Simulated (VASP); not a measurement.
# Ca2BrClF2 (P4mm) in VASP: single point with PBE

Aim: the single point of Ca2BrClF2 with PBE.

Program: VASP 6.6.1. These are calculated values, not measurements. Logs are shortened: lines on timing, memory, paths and dates and some standing lists are left out, and cuts for length are marked.

### Step 1. The cell of the first run

It takes space group P4mm (No. 99, tetragonal). Conventional cell: a = 3.842 Å, b = 3.842 Å, c = 8.450 Å, α = 90.00°, β = 90.00°, γ = 90.00°. Within 3.1 Å of Ca (site symmetry 4mm) lie 4 F at 2.36 Å and 4 Cl at 2.97 Å. Ca (site symmetry 4mm) has 4 F at 2.34 Å and 4 Br at 3.08 Å within 3.1 Å. Cl (site symmetry 4mm) has 5 Ca at 2.97 to 3.90 Å and 4 F at 3.20 Å and 4 Cl at 3.84 Å within 3.9 Å. Br (site symmetry 4mm) has 6 Ca at 3.08 to 4.29 Å and 4 F at 3.38 Å and 4 Br at 3.84 Å and 4 Cl at 4.12 Å within 4.3 Å. Within 3.4 Å of F (site symmetry 2mm) lie 4 Ca at 2.34 to 2.36 Å and 4 F at 2.72 Å and 2 Cl at 3.20 Å and 2 Br at 3.38 Å.

### Step 2. Single point, PBE

INCAR

```
ALGO     = Normal         # electronic algorithm
EDIFF    = 1E-6           # SCF threshold, eV
ENCUT    = 520            # plane-wave cutoff, eV
GGA      = PE             # functional
ISIF     = 2              # what is computed and relaxed
ISMEAR   = 0              # smearing method
LASPH    = True           # aspherical terms in the spheres
LCHARG   = True           # write CHGCAR
LELF     = True           # ELF
LREAL    = False          # projectors in reciprocal space
LVHAR    = True         
LWAVE    = False          # write WAVECAR
NBANDS   = 33             # bands
NELM     = 80             # most SCF steps
PREC     = Accurate       # precision mode
SIGMA    = 0.01           # smearing width, eV
```

KPOINTS

```
k-points
0
Gamma
  6 4 6
```

POSCAR

```
Ca2BrClF2
1.0
    3.8417247470      0.0000000000      0.0000000000
    0.0000000000      8.4502952500      0.0000000000
    0.0000000000      0.0000000000      3.8417247470
Ca Cl Br F
2 1 1 2
Direct
    0.5000000000      0.8340637607      0.0000000000
    0.0000000000      0.1544680695      0.5000000000
    0.0000000000      0.6929625291      0.5000000000
    0.5000000000      0.3258598437      0.0000000000
    0.5000000000      0.9963228985      0.5000000000
    0.0000000000      0.9963228985      0.0000000000
```

Potentials or basis: VASP PAW PBE potentials, release 64 (Ca_sv, Cl, Br, F).

Started as:

```
cat potpaw_PBE.64/Ca_sv/POTCAR potpaw_PBE.64/Cl/POTCAR potpaw_PBE.64/Br/POTCAR potpaw_PBE.64/F/POTCAR > POTCAR
mpirun -np 1 vasp_std > vasp.out
```

OUTCAR:

```text
EDIFF = 1E-6
   ENCUT = 520
   GGA = PE
   ISIF = 2
   ISMEAR = 0
   LASPH = True
   LREAL = False
   NELM = 80
   PREC = Accurate

 ion  position               nearest neighbor table
   1  0.500  0.834  0.000-   5 2.36   6 2.36   5 2.36   6 2.36
   2  0.000  0.154  0.500-   5 2.34   6 2.34   6 2.34   5 2.34
   3  0.000  0.693  0.500-
   4  0.500  0.326  0.000-
   5  0.500  0.996  0.500-   2 2.34   2 2.34   1 2.36   1 2.36
   6  0.000  0.996  0.000-   2 2.34   2 2.34   1 2.36   1 2.36

  LATTYP: Found a simple tetragonal cell.
 ALAT       =     3.8417247470
 C/A-ratio  =     2.1996097603

  Lattice vectors:

 A1 = (  -3.8417247470,   0.0000000000,   0.0000000000)
 A2 = (   0.0000000000,   0.0000000000,   3.8417247470)
 A3 = (   0.0000000000,   8.4502952500,   0.0000000000)

Analysis of symmetry for initial positions (statically):
=====================================================================
 Subroutine PRICEL returns:
 Original cell was already a primitive cell.

 Routine SETGRP: Setting up the symmetry group for a
 simple tetragonal supercell.

 Subroutine GETGRP returns: Found  8 space group operations
 (whereof  4 operations were pure point group operations)
 out of a pool of 16 trial point group operations.

The static configuration has the point symmetry C_2v.
 The point group associated with its full space group is C_4v.

Analysis of symmetry for dynamics (positions and initial velocities):
=====================================================================
 Subroutine PRICEL returns:
 Original cell was already a primitive cell.

 Routine SETGRP: Setting up the symmetry group for a
 simple tetragonal supercell.

 Subroutine GETGRP returns: Found  8 space group operations
 (whereof  4 operations were pure point group operations)
 out of a pool of 16 trial point group operations.

The dynamic configuration has the point symmetry C_2v.
 The point group associated with its full space group is C_4v.

 Subroutine INISYM returns: Found  8 space group operations
 (whereof  4 operations are pure point group operations),
 and found     1 'primitive' translations

----------------------------------------------------------------------------------------

                                     Primitive cell

  volume of cell :     124.7166

  direct lattice vectors                    reciprocal lattice vectors
     3.841724747  0.000000000  0.000000000     0.260299752  0.000000000  0.000000000
     0.000000000  8.450295250  0.000000000     0.000000000  0.118339060  0.000000000
     0.000000000  0.000000000  3.841724747     0.000000000  0.000000000  0.260299752

  length of vectors
     3.841724747  8.450295250  3.841724747     0.260299752  0.118339060  0.260299752

  position of ions in fractional coordinates (direct lattice)
     0.500000000  0.834063761  0.000000000
     0.000000000  0.154468069  0.500000000
     0.000000000  0.692962529  0.500000000
     0.500000000  0.325859844  0.000000000
     0.500000000  0.996322898  0.500000000
     0.000000000  0.996322898  0.000000000

  ion indices of the primitive-cell ions
   primitive index   ion index
                 1           1
                 2           2
                 3           3
                 4           4
                 5           5
                 6           6

----------------------------------------------------------------------------------------

 KPOINTS: k-points

Automatic generation of k-mesh.
 Grid dimensions read from file:
 generate k-points for:    6    4    6

 Generating k-lattice:

  Cartesian coordinates                     Fractional coordinates (reciprocal lattice)
     0.043383292  0.000000000  0.000000000     0.166666667  0.000000000  0.000000000
     0.000000000  0.029584765  0.000000000     0.000000000  0.250000000  0.000000000
     0.000000000  0.000000000  0.043383292     0.000000000  0.000000000  0.166666667

  Length of vectors
     0.043383292  0.029584765  0.043383292

  Shift w.r.t. Gamma in fractional coordinates (k-lattice)
     0.000000000  0.000000000  0.000000000

 Subroutine IBZKPT returns following result:
 ===========================================

 Found     30 irreducible k-points:

 Following reciprocal coordinates:
            Coordinates               Weight
  0.000000  0.000000  0.000000      1.000000
  0.166667  0.000000  0.000000      4.000000
  0.333333  0.000000  0.000000      4.000000
  0.500000  0.000000  0.000000      2.000000
  0.000000  0.250000  0.000000      2.000000
  0.166667  0.250000  0.000000      8.000000
[... 16 lines left out ...]
  0.500000  0.000000  0.333333      4.000000
  0.333333  0.250000  0.333333      8.000000
 [... further k-points ...]
   k-points           NKPTS =     30   k-points in BZ     NKDIM =     30   number of bands    NBANDS=     33
   number of dos      NEDOS =    301   number of ions     NIONS =      6
   total plane-waves  NPLWV =  57600
   dimension x,y,z NGX =    30 NGY =   64 NGZ =   30
   dimension x,y,z NGXF=    60 NGYF=  128 NGZF=   60
   ions per type =               2   1   1   2
   NGX,Y,Z   is equivalent  to a cutoff of  12.98, 12.59, 12.98 a.u.
   NGXF,Y,Z  is equivalent  to a cutoff of  25.96, 25.18, 25.96 a.u.
 SYSTEM =  unknown system
   PREC   = accura    normal or accurate (medium, high low for compatibility)
   ISTART =      0    job   : 0-new  1-cont  2-samecut
   ICHARG =      2    charge: 1-file 2-atom 10-const
   ISPIN  =      1    spin polarized calculation?
   LNONCOLLINEAR =      F non collinear calculations
   LSORBIT =      F    spin-orbit coupling
   LASPH  =      T    aspherical Exc in radial PAW
   ENCUT  =  520.0 eV  38.22 Ry    6.18 a.u.   7.14 15.71  7.14*2*pi/ulx,y,z
   NELM   =     80;   NELMIN=  2; NELMDL= -5     # of ELM steps
   EDIFF  = 0.1E-05   stopping-criterion for ELM
   LREAL  =      F    real-space projection
   EDIFFG = 0.1E-04   stopping-criterion for IOM
   NSW    =      0    number of steps for IOM
   IBRION =     -1    ionic relax: 0-MD 1-quasi-New 2-CG
   NFREE  =      0    steps in history (QN), initial steepest desc. (CG)
   ISIF   =      2    stress and relaxation
   ISYM   =      2    0-nonsym 1-usesym 2-fastsym
   POTIM  = 0.5000    time-step for ionic-motion
   TEBEG  =    0.0;   TEEND  =   0.0 temperature during run
   PSTRESS=    0.0 pullay stress
   NELECT =      48.0000    total number of electrons
   NUPDOWN=      -1.0000    fix difference up-down
   EMIN   =  10.00;   EMAX   =-10.00  energy-range for DOS
   EFERMI =   0.00;   METHOD = LEGACY
   ISMEAR =     0;   SIGMA  =   0.01  broadening in eV -4-tet -1-fermi 0-gaus
   EFERMI_NEDOS =   21; number of points for ismear=-14 and -15
   IALGO  =     38    algorithm
   IMIX   =      4    mixing-type and parameters
     AMIX     =   0.40;   BMIX     =  1.00
     AMIX_MAG =   1.60;   BMIX_MAG =  1.00
  volume/ion in A,a.u.               =      20.79       140.27
  Fermi-wavevector in a.u.,A,eV,Ry     =   1.190823  2.250329 19.293861  1.418059
  Thomas-Fermi vector in A             =   2.326899
   LORBIT       =      0    0 simple, 1 ext, 2 COOP (PROOUT), +10 PAW based schemes
   GGA     = PE    functional components
   LHFCALC =     F    Hartree Fock is set to
   AEXX    =    0.0000 exact exchange contribution
   IVDW    =     0    specifies the selected vdW correction
   LEPSILON=     F    determine dielectric tensor
   LRPA    =     F    only Hartree local field effects (RPA)
 non-spin polarized calculation
 Gauss-broadening in eV      SIGMA  =   0.01
  energy-cutoff  :      520.00
  volume of cell :      124.72
 maximum number of plane-waves:      3383
 NGX is ok and might be reduce to    30
   NGX = 15   NGY = 31   NGZ = 15

 number of electron      48.0000039 magnetization

 Free energy of the ion-electron system (eV)
  ---------------------------------------------------
  ext. energy  EPLUGINS =         0.00000000
  ---------------------------------------------------
  free energy    TOTEN  =       -29.39147301 eV

  energy without entropy =      -29.39147301  energy(sigma->0) =      -29.39147301

 E-fermi :   0.5921     XC(G=0):  -8.8374

 val. band max:        0.4738977206   @ k =   0.5000   0.5000   0.0000
 cond. band min:       5.6381613328   @ k =   0.0000   0.0000   0.0000
 fundamental gap:      5.1642636122
 Fermi energy:         0.5921467780

 k-point     1 :       0.0000    0.0000    0.0000
  band No.  band energies     occupation
      1     -38.2708      2.00000
      2     -38.0841      2.00000
      3     -21.9667      2.00000
      4     -21.0950      2.00000
      5     -19.2335      2.00000
      6     -19.2335      2.00000
[... 25 lines left out ...]
     32       7.8248      0.00000
     33       8.2309      0.00000

 k-point     2 :       0.1667    0.0000    0.0000
  band No.  band energies     occupation
      1     -38.2684      2.00000
      2     -38.0819      2.00000
      3     -21.9396      2.00000
      4     -21.2047      2.00000
      5     -19.2389      2.00000
      6     -19.2294      2.00000
[... 25 lines left out ...]
     32       7.5577      0.00000
     33       7.9464      0.00000

 k-point     3 :       0.3333    0.0000    0.0000
  band No.  band energies     occupation
      1     -38.2636      2.00000
      2     -38.0776      2.00000
      3     -21.8517      2.00000
      4     -21.4478      2.00000
      5     -19.2439      2.00000
      6     -19.2214      2.00000
[... 25 lines left out ...]
     32       7.7375      0.00000
     33       7.9725      0.00000

 k-point     4 :       0.5000    0.0000    0.0000
  band No.  band energies     occupation
      1     -38.2612      2.00000
      2     -38.0755      2.00000
      3     -21.6920      2.00000
      4     -21.6807      2.00000
      5     -19.2368      2.00000
      6     -19.2173      2.00000
[... 25 lines left out ...]
     32       7.6161      0.00000
     33       7.7032      0.00000

 k-point     5 :       0.0000    0.2500    0.0000
  band No.  band energies     occupation
      1     -38.2707      2.00000
      2     -38.0841      2.00000
      3     -21.9663      2.00000
      4     -21.0950      2.00000
      5     -19.2334      2.00000
      6     -19.2334      2.00000
[... 604 lines left out ...]
 k-point    22 :       0.3333    0.0000    0.3333
  band No.  band energies     occupation
      1     -38.2570      2.00000
      2     -38.0709      2.00000
      3     -21.8192      2.00000
      4     -21.6249      2.00000
      5     -19.3087      2.00000
      6     -19.2113      2.00000
[... 25 lines left out ...]
     32       7.9003      0.00000
     33       7.9770      0.00000

 k-point    23 :       0.5000    0.0000    0.3333
  band No.  band energies     occupation
      1     -38.2548      2.00000
      2     -38.0687      2.00000
      3     -21.7479      2.00000
      4     -21.7451      2.00000
      5     -19.3021      2.00000
      6     -19.2202      2.00000
[... 25 lines left out ...]
     32       8.0977      0.00000
     33       8.1891      0.00000

 k-point    24 :       0.3333    0.2500    0.3333
  band No.  band energies     occupation
      1     -38.2570      2.00000
      2     -38.0709      2.00000
      3     -21.8193      2.00000
      4     -21.6248      2.00000
      5     -19.3088      2.00000
      6     -19.2113      2.00000
[... 25 lines left out ...]
     32       7.9045      0.00000
     33       7.9629      0.00000

 [... further k-points ...]
[... 5 lines left out ...]
  --------------------------------------------------------------------------------------
  -------------------------------------------------------------------------------------
  Total        0.1064350      0.0977057      0.1064350      0.0000000      0.0000000      0.0000000
  in kB        1.3673220      1.2551804      1.3673220      0.0000000      0.0000000      0.0000000
  external PRESSURE =       1.3299415 kB  Pullay stress =       0.0000000 kB

 VOLUME and BASIS-vectors are now :
 -----------------------------------------------------------------------------
  energy-cutoff  :      520.00
  volume of cell :      124.72
      direct lattice vectors                 reciprocal lattice vectors
     3.841724747  0.000000000  0.000000000     0.260299752  0.000000000  0.000000000
     0.000000000  8.450295250  0.000000000     0.000000000  0.118339060  0.000000000
     0.000000000  0.000000000  3.841724747     0.000000000  0.000000000  0.260299752

 POSITION                                       TOTAL-FORCE (eV/Angst)
 -----------------------------------------------------------------------------------
      1.92086      7.04809      0.00000         0.000000     -0.047781      0.000000
      0.00000      1.30530      1.92086         0.000000      0.048415      0.000000
      0.00000      5.85574      1.92086         0.000000     -0.009599      0.000000
      1.92086      2.75361      0.00000         0.000000      0.011526      0.000000
      1.92086      8.41922      1.92086         0.000000     -0.001280      0.000000
      0.00000      8.41922      0.00000         0.000000     -0.001280      0.000000
 -----------------------------------------------------------------------------------
    total drift:                                0.000000     -0.001046     -0.000002

  FREE ENERGIE OF THE ION-ELECTRON SYSTEM (eV)
  ---------------------------------------------------
  free  energy   TOTEN  =       -29.3914730061 eV

  energy  without entropy=      -29.3914730061  energy(sigma->0) =      -29.39147301
```

Wall time 58 s (1 thread of Intel Xeon 6975P-C (Granite Rapids), shared host); peak memory 0.3 GiB.

Results:

* Free energy: -29.3915 eV
* Pressure: 0.1 GPa
* Largest force: 0.048 eV/Å
* Band gap on the k mesh: 5.16 eV (least direct gap 5.24 eV)

Forces in eV/Å, atoms in the order of the input:
```
Ca   0.000 -0.048  0.000
Ca   0.000  0.048  0.000
Cl   0.000 -0.010  0.000
Br   0.000  0.012  0.000
F    0.000 -0.001  0.000
F    0.000 -0.001  0.000
```

Levels at points of the mesh, in eV from the valence-band top:
```
           k point  band 22  band 23  band 24  band 25  band 26  band 27
(0.00, 0.00, 0.00)    -0.30    -0.08    -0.08     5.16     5.25     5.77
(0.50, 0.00, 0.00)    -0.83    -0.48     0.00     5.97     5.98     6.28
(0.00, 0.50, 0.00)    -0.77    -0.08    -0.08     5.31     5.82     5.96
(0.50, 0.50, 0.00)    -0.74    -0.42     0.00     6.06     6.06     6.23
(0.50, 0.00, 0.50)    -1.48    -0.87    -0.45     6.10     6.24     7.14
(0.50, 0.50, 0.50)    -1.53    -0.86    -0.43     6.23     6.48     6.94
```

A k mesh can miss the band edges.
